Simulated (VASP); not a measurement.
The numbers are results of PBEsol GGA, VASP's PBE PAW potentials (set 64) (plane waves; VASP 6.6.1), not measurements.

Input for VASP

POSCAR:
```
CdI2
1.0
  2.1107182098  -3.7655476080   0.0000000000
  2.1107182098   3.7655476080   0.0000000000
  0.0000000000   0.0000000000   6.8535894882
Cd I
1 2
Cartesian
  2.1107182098  -3.7655476080   0.0000000000
  2.1107182098   1.2551850464   1.7037600738
  2.1107182098  -1.2551850464   5.1498294144
```

**INCAR**
```
ALGO  =  Normal
EDIFF  =  1E-7
ENCUT  =  480
GGA  =  PS
ISIF  =  2
ISMEAR  =  0
LASPH  =  .True.
LCHARG  =  .False.
LMAXMIX  =  4
LREAL  =  .False.
LWAVE  =  .False.
NELM  =  100
PREC  =  Accurate
SIGMA  =  0.05
SYSTEM  =  CdI2
```

KPOINTS:
```
Automatic mesh
0
Gamma
6 6 4
0 0 0
```

POTCAR, in this order: Cd I (PBE.64 set). Program: vasp_std.

What VASP printed:

### OUTCAR
```
 ion  position               nearest neighbor table
   1  0.000  0.000  0.000-   3 2.99   2 2.99   3 2.99   2 2.99   2 3.03   3 3.03
   2  0.333  0.667  0.249-   1 2.99   1 2.99   1 3.03
   3  0.667  0.333  0.751-   1 2.99   1 2.99   1 3.03
  LATTYP: Found a base centered orthorhombic cell.
 ALAT       =     4.2214364196
 B/A-ratio  =     1.7840124705
 C/A-ratio  =     1.6235207183
 Subroutine PRICEL returns:
 Original cell was already a primitive cell.
 Subroutine GETGRP returns: Found  4 space group operations
The static configuration has the point symmetry C_2h.
The dynamic configuration has the point symmetry C_2h.
 Subroutine INISYM returns: Found  4 space group operations
 Subroutine IBZKPT returns following result:
 Found     47 irreducible k-points:

 Following reciprocal coordinates:
            Coordinates               Weight
  0.000000  0.000000  0.000000      1.000000
  0.166667  0.000000  0.000000      4.000000
  0.333333 -0.000000  0.000000      4.000000
  0.500000  0.000000  0.000000      2.000000
  0.166667  0.166667  0.000000      2.000000
  0.333333  0.166667  0.000000      4.000000
  0.500000  0.166667  0.000000      4.000000
 -0.333333  0.166667  0.000000      4.000000
 -0.166667  0.166667  0.000000      2.000000
  0.333333  0.333333  0.000000      2.000000
  0.500000  0.333333  0.000000      4.000000
 -0.333333  0.333333  0.000000      2.000000
  0.500000  0.500000  0.000000      1.000000
  0.000000  0.000000  0.250000      2.000000
  0.166667  0.000000  0.250000      4.000000
 -0.166667  0.000000  0.250000      4.000000
  0.333333 -0.000000  0.250000      4.000000
 -0.333333  0.000000  0.250000      4.000000
  0.500000  0.000000  0.250000      4.000000
  0.166667  0.166667  0.250000      4.000000
  0.333333  0.166667  0.250000      4.000000
...
```

OSZICAR:
```
       N       E                     dE             d eps       ncg     rms          rms(c)
DAV:   1     0.155567473970E+03    0.15557E+03   -0.11109E+04  1598   0.122E+03
DAV:   2     0.235176859854E+01   -0.15322E+03   -0.14975E+03  1952   0.270E+02
DAV:   3    -0.656359427026E+01   -0.89154E+01   -0.88134E+01  1825   0.659E+01
DAV:   4    -0.670617319404E+01   -0.14258E+00   -0.14256E+00  2474   0.776E+00
DAV:   5    -0.670704627913E+01   -0.87309E-03   -0.87307E-03  2052   0.524E-01    0.646E+00
DAV:   6    -0.639077033397E+01    0.31628E+00   -0.75012E-01  1680   0.972E+00    0.534E+00
DAV:   7    -0.636490748044E+01    0.25863E-01   -0.21282E-01  1869   0.309E+00    0.224E+00
DAV:   8    -0.636335726629E+01    0.15502E-02   -0.27291E-02  1830   0.201E+00    0.367E-01
DAV:   9    -0.636310384097E+01    0.25343E-03   -0.28424E-03  2015   0.633E-01    0.121E-01
DAV:  10    -0.636309331014E+01    0.10531E-04   -0.31239E-04  1799   0.184E-01    0.374E-02
DAV:  11    -0.636309895752E+01   -0.56474E-05   -0.20342E-05  1955   0.387E-02    0.169E-02
DAV:  12    -0.636309924706E+01   -0.28954E-06   -0.16295E-06  2141   0.911E-03    0.104E-02
DAV:  13    -0.636309908330E+01    0.16376E-06   -0.97872E-07  1967   0.933E-03    0.742E-04
DAV:  14    -0.636309906143E+01    0.21870E-07   -0.55898E-08  1001   0.237E-03
   1 F= -.63630991E+01 E0= -.63630991E+01  d E =-.321594E-12
```

**OUTCAR**
```
------------------------ aborting loop because EDIFF is reached ----------------------------------------
  FORCE on cell =-STRESS in cart. coord.  units (eV):
  Direction    XX          YY          ZZ          XY          YZ          ZX
  --------------------------------------------------------------------------------------
  Total       -0.3822786     -0.8623408     -0.3280159      0.0000000     -0.0167977      0.0000000
  in kB       -5.6219123    -12.6818621     -4.8239081      0.0000000     -0.2470322      0.0000000
  external PRESSURE =      -7.7092275 kB  Pullay stress =       0.0000000 kB
  volume of cell :      108.94
      direct lattice vectors                 reciprocal lattice vectors
     2.110718210 -3.765547608  0.000000000     0.236886192 -0.132782812  0.000000000
     2.110718210  3.765547608  0.000000000     0.236886192  0.132782812  0.000000000
     0.000000000  0.000000000  6.853589488     0.000000000  0.000000000  0.145908943
  FREE ENERGIE OF THE ION-ELECTRON SYSTEM (eV)
  ---------------------------------------------------
  free  energy   TOTEN  =        -6.3630990614 eV

  energy  without entropy=       -6.3630990614  energy(sigma->0) =       -6.36309906
```
(Selected blocks of OUTCAR.)

Without a dispersion term in the relaxation, distances and binding between the weakly bound layers, chains or molecules are unreliable, and so is what depends on them.

The compound is CdI2 in the 1T layered structure. This cell was strained or had an atom moved on purpose.
